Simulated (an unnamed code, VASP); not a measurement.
## CF (F-CC-F chair monolayer): VASP beside the unnamed code

Wanted: the spread between two codes on one cell, functional and k mesh. Of the first pair: The structure shown is the start of the unnamed-code relaxation below; VASP solves that cell, so the two are compared at the walk's first step.

Method: plane waves, with VASP 6.6.1 beside it; PBE with D3(BJ), in the unnamed code.

## (1) The starting structure

The cell holds 4 atoms: 2 F and 2 C. Cell: a = 2.508 Å, b = 2.508 Å, c = 37.367 Å, α = 90.0°, β = 90.0°, γ = 120.0°. Vacuum lies along c.

## (2) the unnamed code: relaxation, PBE with D3(BJ)

The unnamed code runs on its default PAW (the set named soft_2) files.

The two programs are compared at the cell with which this relaxation starts, whose forces are those of its first step.

Input file input.yaml:

```yaml
crystal:
  lattice:
    - [2.508, 0.0, 0.0]
    - [-1.254, 2.1719917127, 0.0]
    - [0.0, 0.0, 37.3666666664]
  atoms:
    - { symbol: F, position: [0.6666666667, 0.3333333333, 0.4576271186] }
    - { symbol: C, position: [0.6666666667, 0.3333333333, 0.493220339] }
    - { symbol: C, position: [0.3333333333, 0.6666666667, 0.506779661] }
    - { symbol: F, position: [0.3333333333, 0.6666666667, 0.5423728814] }
  periodic: [true, true, false]
kpoints:
  mp_grid: { grid: [18, 18, 1] }
hamiltonian:
  xc: pbe
  dispersion: d3bj
scf:
  occupations: { method: fermi_dirac, width: 0.05 }
  convergence: { dr2_threshold: 1.0e-09 }
relax:
  f_tol: 0.004
  max_steps: 90
  cell: {}
output:
  write_potential: true
  write_density: true
  volumetric_format: npy
```

Launch:

```console
$ dft run input.yaml --threads 4 --pin off --max-ram 8192MiB --backend cpu --events-out ev --progress --plain --runs-dir out
```

Numbers of over 12 decimals in the logs are rounded to 6 here.

Output:

```text
Warning: relax.cell: scf.convergence.dr2_threshold = 1e-9 eV is looser than the 2.30732254333e-10 eV advised for a relaxation that steers and ends on the stress (1e-10 eV for each atom of the cell: 4, times the square of relax.cell.stress_2d_tol = 0.05 N/m over 13.2 Å (the atoms' height at the walk's start and 5 Å past either face), 3.797e-2 GPa, over a crystal's default 0.05). What an SCF threshold leaves in a stress goes as its square root, and in the free energy as the threshold itself, and one threshold admits the most on a small cell: [figures from the program's tests cut] Set scf.convergence.dr2_threshold to 2.30732254333e-10 eV or tighter. [rest of the remark cut]
Engine: dft, aarch64-unknown-linux-gnu
Pseudopotentials: kind: paw
Pseudopotential: F, paw, valence charge 7, recommended cutoff 420 eV (normal), F.paw
Pseudopotential: C, paw, valence charge 4, recommended cutoff 420 eV (normal), C.paw
Functional definition: PBE
  parameter kappa = 0.804
  parameter beta = 0.066725
  exchange = pbe_x(kappa = kappa, mu = beta*pi^2/3)
  correlation = pbe_c(beta = beta)
Crystal: 4 atoms, lattice volume = 203.550 Å³
Basis set: ecut = 420 eV, 3983 PW (Γ), exchange–correlation on 36×36×500 points (8 copies of the dense FFT grid, shifted against one another)
Bands: 15, of which v1, the nominal top of the filled ones, is band 11 counted from 1 (10 counted from 0)
Symmetry: 12 space group operations
Space group: P-3m1 (ITA 164), of the structure as read, at distance tolerance 5.9e-5 Å
k-points: 37 of 324
Non-local potential: F, projectors of the file, l = 0: 2, l = 1: 2, l = 2: 1
Non-local potential: C, projectors of the file, l = 0: 2, l = 1: 2, l = 2: 1
PAW form: soft (Blöchl's): semilocal exchange-correlation on the pseudo side does not see the compensation charge
PAW one-centre angular grid: F, 110 points (default); XC on 64 Gauss nodes
PAW one-centre angular grid: C, 110 points (default); XC on 64 Gauss nodes
Initial density: superposition of atomic densities (neutral atoms: chi_scale 0, normalization atom), corrected by the library's trained network
Initial wavefunctions: pseudopotential atomic-orbital guess
Functional: x = pbe(κ = 0.804, μ = 0.219515), c = pbe(β = 0.066725)
SCF iter   1: F=—  HF=-2116.414217 eV  |F-HF|=—  |Δ(HF+E_count)|=         —  Δρ=3.70e-3  dr2=1.25e-2  ethr=1.77e-3  ⟨swp⟩=11.9  Hψ=5182  notcnv=0
preconditioner: auto → Resta (q_TF=auto, 1.883 Å⁻¹)  ε∞=1.4  [insulator: Δε(μ)=3.285 eV  Ē_g=19.249 eV  σ=0.050 eV  W_gap=1.00  n_scr=22 (ndim 8)  ℏωp=12.2 eV  f_vac=0.836  D(μ)=0.00/eV (n_scr^D=0)  ε∞_Penn≈1.4  vacuum switching on, ρ_ref=2.7e-2 e/Å³]
SCF iter   2: F=—  HF=-2116.412866 eV  |F-HF|=—  |Δ(HF+E_count)|=   1.35e-3  Δρ=1.84e-3  dr2=2.83e-3  ethr=5.68e-5  ⟨swp⟩=4.3  Hψ=1755  notcnv=0  defer=3
SCF iter   3: F=—  HF=-2116.413123 eV  |F-HF|=—  |Δ(HF+E_count)|=   2.57e-4  Δρ=7.13e-4  dr2=5.68e-4  ethr=1.29e-5  ⟨swp⟩=3.2  Hψ=1203  notcnv=0
SCF iter   4: F=—  HF=-2116.413631 eV  |F-HF|=—  |Δ(HF+E_count)|=   5.07e-4  Δρ=6.62e-5  dr2=4.38e-6  ethr=2.58e-6  ⟨swp⟩=5.2  Hψ=1537  notcnv=0
SCF iter   5: F=—  HF=-2116.413584 eV  |F-HF|=—  |Δ(HF+E_count)|=   4.67e-5  Δρ=1.87e-5  dr2=4.29e-7  ethr=1.99e-8  ⟨swp⟩=3.7  Hψ=1731  notcnv=0
SCF iter   6: F=—  HF=-2116.413520 eV  |F-HF|=—  |Δ(HF+E_count)|=   6.40e-5  Δρ=4.76e-6  dr2=2.12e-8  ethr=1.95e-9  ⟨swp⟩=2.7  Hψ=1103  notcnv=0
SCF iter   7: F=-2116.413520 eV  HF=-2116.413520 eV  |F-HF|=2.72e-10  |Δ(HF+E_count)|=   6.96e-8  Δρ=3.99e-7  dr2=1.54e-10  ethr=4.55e-12  ⟨swp⟩=10.3  Hψ=5210  notcnv=0
SCF 1 converged in 7 iterations: F = -2116.413520 eV  dr2 = 1.54e-10
  greatest PAW one-centre occupation: 0.935 electrons in one spin orbital (limit 2), on the F atom at site 3 (counted from 0), in its partial waves of l = 0
relax step   1: F+E_penalty+E_count = -2116.41352003 eV  Δ(F+E_penalty+E_count) = +0.000e0 eV  max|allowed force component| = 1.756e0 eV/Å  Δτ_max = 0.0000 Å  P = +11.178 N/m  Ω = 203.550 Å³  fix = [c, alpha, beta]  reactions: c +0.000 N/m  (7 SCF iters, accepted)
[...]
relax step   9: F+E_penalty+E_count = -2116.60824959 eV  Δ(F+E_penalty+E_count) = +2.151e-4 eV  max|allowed force component| = 9.256e-4 eV/Å  Δτ_max = 0.0001 Å  P = -0.004 N/m  Ω = 218.430 Å³  energy of the carried Pulay correction = -1.889e-3 eV  fix = [c, alpha, beta]  reactions: c -0.000 N/m  (5 SCF iters, accepted)
[...]
relax step  10: F+E_penalty+E_count = -2116.61015490 eV  Δ(F+E_penalty+E_count) = -1.905e-3 eV  max|allowed force component| = 1.370e-3 eV/Å  Δτ_max = 0.0000 Å  P = +0.023 N/m  Ω = 218.430 Å³  fix = [c, alpha, beta]  reactions: c +0.000 N/m  stress off target by 2.32e-2 N/m on what of the cell is left free  SCF on the basis re-selected at this cell (its energy is not comparable with the rows above)  (6 SCF iters)
basis re-selected at this cell: Δ(F+E_penalty+E_count) = -1.905e-3 eV, ΔP = +0.027 N/m vs the last step (what re-selecting the basis moved, of the pressure what is left beyond the Pulay correction that the steps carried, after the strain that the cell walked since its last selection, with what the two solves' SCF thresholds leave and, on support functions, any second-order correction that the steps lacked; it is no m [...]
WARN: The output density's exchange-correlation potential varies sharply where the density is thin. Do not read a vacuum level from v_tot or v_xc, or from such a field of the output density. On a cell that repeats whose density bears no net charge and no dipole along the vacuum's axis use v_es (v_loc + v_h of the components); under efield.dipole_correction with no amplitude use v_es + v_field, which holds any externa [...]
SCF converged after 6 iterations
an eigenvalue changed by more than its tolerance at an iteration that met the thresholds in force, so the SCF went on 1 time: the last check found none over its tolerance
Free energy (F): -2116.610155 eV
Harris-Foulkes:  -2116.610155 eV  (|F-HF|=4.09e-11)
Internal energy: -2116.610155 eV  (E = F + TS)
E sigma→0 (E₀):  -2116.610155 eV
Fermi energy:    -6.065522 eV
--- Per-component energies (eV) ---
  E_band       = -382.202068
  E_kinetic    = 591.489070
  E_local      = -59562.117269  (includes V_loc(G=0)·N_el)
  E_nonlocal   = 199.519363
  E_hartree    = 29427.539414
  E_xc         = -254.074562
  E_vxc        = -321.672809  (∫ρ·V_xc dr)
  E_paw        = -598.728885  (= ΣΔE_a)
  E_vpaw       = -144.503380  (= ΣTr[D̂ρ^β])
  E_aug_tail   = 0.004120  (compensation charges beyond the density's cutoff)
  E_ewald      = 28080.055075
  E_disp       = -0.296480  (pairwise vdW)
  E_smearing   = -0.000000  (= −TS)
  E_closure    = -0.000000  (closes the sum)
  Σ components = -2116.610155   (vs F -2116.610155, Δ=0.00e0)
--- Forces (eV/Å), atoms counted from 1 ---
  atom   1  F     -0.00000000    -0.00000000    -0.00046274
  atom   2  C      0.00000000     0.00000000    -0.00136971
  atom   3  C      0.00000000    -0.00000000     0.00136971
  atom   4  F      0.00000000     0.00000000     0.00046274
  max |Σ_I F_I| component: 4.63e-18 eV/Å
--- 2D stress c σ (N/m, compression-positive) ---
        0.023159      -0.000000      -0.000000
       -0.000000       0.023159       0.000000
       -0.000000       0.000000       0.000000
  P = ½ c Tr σ = 0.0232 N/m
--- Band table (eV; the first three rows and the last of 37) ---
  k-point 0: bands = [... 7 lower, -10.7984, -10.7984, -7.6941, -7.6941, -4.4907, -0.2932, -0.2912, -0.2912]
  k-point 1: bands = [... 7 lower, -10.8534, -10.8096, -7.9142, -7.7716, -4.3122, -0.2995, -0.1693, -0.0818]
  k-point 2: bands = [... 7 lower, -11.0119, -10.8442, -8.4536, -7.9705, -3.8979, -0.2454 (-0.2453°), 0.0873, 0.2486]
  k-point 36: bands = [... 7 lower, -12.7347, -11.3634, -11.3634, -10.6951, 1.2578, 1.2578, 3.2844, 4.8211]
  ° read free of the cell's end (the report's vacuum.weakly_bound_levels)
--- Relaxed structure (8 steps of the walk, 8 accepted, 2 SCFs on fresh bases) ---
  F+E_penalty+E_count = -2116.61015490 eV   max|allowed force component| = 1.370e-3 eV/Å   (the final SCF, on the basis selected at the relaxed cell)
  cell:  # Å, volume = 218.4303 Å³
    - [2.598059, 0.0, 0]
    - [-1.299029, 2.249985, 0]
    - [0, 0, 37.3666666664]
  atoms:
    - { symbol: F, position: [0.666667, 0.333333, 0.456711] }
    - { symbol: C, position: [0.666667, 0.333333, 0.493414] }
    - { symbol: C, position: [0.333333, 0.666667, 0.506586] }
    - { symbol: F, position: [0.333333, 0.666667, 0.543289] }
```

It took 19 s on 4 threads of Arm Neoverse V1, shared host; peak memory 0.54 GiB.

## (3) VASP: single point, PBE with D3(BJ), start cell, pair 1

The same cell, functional, mesh and smearing now go to VASP, with its own data sets.

Lines of VASP's logs that name or quote its potential files are left out.

Input file INCAR:

```
SYSTEM = CF
PREC = Accurate
ENCUT = 520
EDIFF = 1E-06
NELM = 120
ISMEAR = -1
SIGMA = 0.05
LREAL = .FALSE.
ALGO = Normal
GGA = PE
IVDW = 12
NBANDS = 17
LORBIT = 11
LWAVE = .FALSE.
LCHARG = .FALSE.
ISIF = 2
LDIPOL = .TRUE.
IDIPOL = 3
DIPOL = 0.5 0.5 0.5
LVHAR = .TRUE.
LASPH = .TRUE.
GGA_COMPAT = .FALSE.
EFERMI = MIDGAP
NELMDL = -8
```

Input file POSCAR:

```
CF
1.0
    2.5080000000      0.0000000000      0.0000000000
   -1.2540000000      2.1719920000      0.0000000000
    0.0000000000      0.0000000000     37.3666670000
F C
2 2
Direct
    0.6666665899      0.3333331799      0.4576271146
    0.3333331799      0.6666663597      0.5423728854
    0.6666665899      0.3333331799      0.4932203346
    0.3333331799      0.6666663597      0.5067796654
```

Input file KPOINTS:

```
Automatic mesh
0
Gamma
18 18 1
0 0 0
```

The projector-augmented-wave data sets are F and C (PBE family, release 64).

Launch:

```console
$ mpirun -np 1 vasp_std
```

Output:

```text
[banner, memory and clock lines left out]
running    1 mpi-ranks, on    1 nodes
 distrk:  each k-point on    1 cores,    1 groups
 distr:  one band on    1 cores,    1 groups

 POSCAR found type information on POSCAR F C
 POSCAR found :  2 types and       4 ions
 LDA part: xc-table for (Slater+PW92), standard interpolation
 POSCAR, INCAR and KPOINTS ok, starting setup
 FFT: planning ... GRIDC
 FFT: planning ... GRID_SOFT
 FFT: planning ... GRID
 WAVECAR not read
 entering main loop
       N       E                     dE             d eps       ncg     rms          rms(c)
DAV:   1     0.180878523519E+03    0.18088E+03   -0.99394E+03  1530   0.977E+02
DAV:   2    -0.978121560553E+01   -0.19066E+03   -0.17339E+03  1902   0.223E+02
DAV:   3    -0.258151033980E+02   -0.16034E+02   -0.16000E+02  1695   0.847E+01
DAV:   4    -0.260130862652E+02   -0.19798E+00   -0.19770E+00  1790   0.101E+01
DAV:   5    -0.260164423477E+02   -0.33561E-02   -0.33513E-02  1720   0.112E+00
DAV:   6    -0.260165194100E+02   -0.77062E-04   -0.77036E-04  1748   0.169E-01
DAV:   7    -0.260165223278E+02   -0.29177E-05   -0.29164E-05  1763   0.271E-02
DAV:   8    -0.260165224691E+02   -0.14132E-06   -0.14137E-06  1634   0.524E-03    0.843E+00
DAV:   9    -0.251381180945E+02    0.87840E+00   -0.15479E+00  1698   0.111E+01    0.456E+00
DAV:  10    -0.249585210370E+02    0.17960E+00   -0.32585E-01  1830   0.519E+00    0.155E+00
DAV:  11    -0.249616112078E+02   -0.30902E-02   -0.67844E-02  1776   0.237E+00    0.426E-01
DAV:  12    -0.249608753437E+02    0.73586E-03   -0.67775E-03  1701   0.914E-01    0.119E-01
DAV:  13    -0.249609064079E+02   -0.31064E-04   -0.15098E-03  1661   0.325E-01    0.237E-02
DAV:  14    -0.249609912096E+02   -0.84802E-04   -0.86803E-05  1668   0.986E-02    0.117E-02
DAV:  15    -0.249610211432E+02   -0.29934E-04   -0.11989E-05  1828   0.358E-02    0.440E-03
DAV:  16    -0.249610579729E+02   -0.36830E-04   -0.18937E-06  1539   0.107E-02    0.169E-03
DAV:  17    -0.249611040816E+02   -0.46109E-04   -0.12458E-06  1448   0.614E-03    0.187E-03
DAV:  18    -0.249611256590E+02   -0.21577E-04   -0.11424E-06  1460   0.561E-03    0.154E-03
DAV:  19    -0.249611307428E+02   -0.50837E-05   -0.23127E-07  1505   0.521E-03    0.632E-04
DAV:  20    -0.249611335122E+02   -0.27694E-05   -0.38937E-08  1473   0.172E-03    0.309E-04
DAV:  21    -0.249611351051E+02   -0.15929E-05   -0.21756E-08  1541   0.116E-03    0.121E-04
DAV:  22    -0.249611370600E+02   -0.19549E-05   -0.41897E-08  1396   0.936E-04    0.158E-04
DAV:  23    -0.249611372202E+02   -0.16019E-06   -0.24544E-09  1580   0.280E-04
   1 F= -.25280915E+02 E0= -.25280915E+02  d E =-.505670E-15
```

Hardware: 1 MPI rank of Intel Xeon Platinum 8488C (Sapphire Rapids), shared host.

[end of part 1 of 2]

[Lines on the potential files, build, host, timing and source positions are cut from VASP's logs without a mark.]

[Logs are printed without paths, hosts, clocks, repeated set-up lines and the standing remarks that a program may print on its own settings, such as how far it seeks lower states.]

[Hosts, paths, dates, database ids (printed as entryN), source tags and the programs' standing remarks are cut or masked in the printed files.]

[VASP runs that did not converge can be left out without a line of their own.]
